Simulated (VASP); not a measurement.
YN in VASP 6.6.1, single-point calculation

INCAR

```
LREAL = .FALSE.
SIGMA = 3
NBANDS = 15
IBRION = -1
ALGO = Normal
ENCUT = 520
ISIF = 2
EDIFF = 1E-7
METAGGA = R2SCAN
LCHARG = .FALSE.
PREC = Accurate
NSW = 0
NELM = 60
LASPH = .TRUE.
ISMEAR = -1
LWAVE = .FALSE.
```

KPOINTS

```
KPOINTS created by Atomic Simulation Environment
0
Gamma
10 10 10
0 0 0
```

POSCAR

```
Y  N
 1.0000000000000000
     0.0000000000000000    2.4480481424659373    2.4480481424659373
     2.4480481424659373    0.0000000000000000    2.4480481424659373
     2.4480481424659373    2.4480481424659373   -0.0000000000000000
 Y   N
   1   1
Cartesian
 -0.0000000000000000 -0.0000000000000000 -0.0000000000000000
  2.4480481424659368  2.4480481424659368  2.4480481424659368
```

The recommended PBE PAW datasets give the neutral cell 16 valence electrons.

Command

```
mpirun -np 1 vasp_std
```

OSZICAR

```
N       E                     dE             d eps       ncg     rms          rms(c)
DAV:   1     0.251586364168E+02    0.25159E+02   -0.84932E+03  1426   0.109E+03
DAV:   2    -0.473140368221E+02   -0.72473E+02   -0.67356E+02  1954   0.235E+02
DAV:   3    -0.502752778450E+02   -0.29612E+01   -0.29226E+01  1811   0.389E+01
DAV:   4    -0.503184231664E+02   -0.43145E-01   -0.43090E-01  1606   0.473E+00
DAV:   5    -0.503190220644E+02   -0.59890E-03   -0.59862E-03  1725   0.418E-01    0.300E+01
DAV:   6    -0.441094649497E+02    0.62096E+01   -0.29237E+00  1998   0.128E+01    0.206E+01
DAV:   7    -0.441388285255E+02   -0.29364E-01   -0.21453E-01  1662   0.386E+00    0.785E+00
DAV:   8    -0.441381121592E+02    0.71637E-03   -0.34100E-02  1788   0.165E+00    0.416E-01
DAV:   9    -0.441347578390E+02    0.33543E-02   -0.78062E-03  1634   0.746E-01    0.131E-01
DAV:  10    -0.441349751094E+02   -0.21727E-03   -0.55708E-04  1655   0.197E-01    0.125E-01
DAV:  11    -0.441349857892E+02   -0.10680E-04   -0.35036E-04  1501   0.173E-01    0.136E-01
DAV:  12    -0.441349524922E+02    0.33297E-04   -0.78072E-05  1550   0.799E-02    0.934E-03
DAV:  13    -0.441349542759E+02   -0.17837E-05   -0.36186E-06  1795   0.160E-02    0.109E-02
DAV:  14    -0.441349544296E+02   -0.15371E-06   -0.13335E-06  1753   0.499E-03    0.315E-03
DAV:  15    -0.441349548437E+02   -0.41414E-06   -0.34573E-06  1341   0.298E-03    0.128E-03
DAV:  16    -0.441349584001E+02   -0.35563E-05   -0.34624E-05   775   0.848E-04    0.398E-03
DAV:  17    -0.441349649779E+02   -0.65779E-05   -0.64801E-05   754   0.368E-04    0.355E-03
DAV:  18    -0.441349661981E+02   -0.12202E-05   -0.12067E-05   740   0.162E-04    0.360E-03
DAV:  19    -0.441349666315E+02   -0.43340E-06   -0.45843E-06   726   0.461E-04    0.280E-03
DAV:  20    -0.441349669091E+02   -0.27756E-06   -0.29795E-06   726   0.365E-04    0.257E-03
DAV:  21    -0.441349669946E+02   -0.85483E-07   -0.95088E-07   712   0.134E-04
   1 F= -.44134967E+02 E0= -.32872449E+02  d E =-.225250E+02
```

Standard output (part)

```
POSCAR found type information on POSCAR Y N
 POSCAR found :  2 types and       2 ions
 LDA part: xc-table for (None), standard interpolation
 POSCAR, INCAR and KPOINTS ok, starting setup
 WAVECAR not read
 entering main loop
|     Your highest band is occupied at some k-points! Unless you are          |
|     performing a calculation for an insulator or semiconductor, without     |
|     unoccupied bands, you have included TOO FEW BANDS!! Please increase     |
|     the parameter NBANDS in file INCAR to ensure that the highest band      |
|     is unoccupied at all k-points. It is always recommended to include      |
|     a few unoccupied bands to accelerate the convergence of                 |
|     molecular-dynamics runs (even for insulators or semiconductors),        |
|     since the presence of unoccupied bands improves wavefunction            |
|     prediction and helps to suppress 'band-crossings'.                      |
```

It converged. Results: gap between bands v and c on the k mesh 2.19 eV; least direct gap on the k mesh 2.44 eV; pressure 42.9 GPa. Band v is the last that the valence electrons fill when counted band by band, and c is the next.

Problem. Find the fault in these files.

Solution. Smearing far too wide. On sound settings r²SCAN gives a gap of 0.60 eV on its mesh and a pressure of 0.0 GPa for the intended cell. This run's energy (σ→0) differs from it by 285 meV an atom.

The VASP run behind this (2 atoms in its input) took 1.8 min (wall time) on one MPI rank of Intel Xeon Platinum 8488C. The host was shared with other jobs.
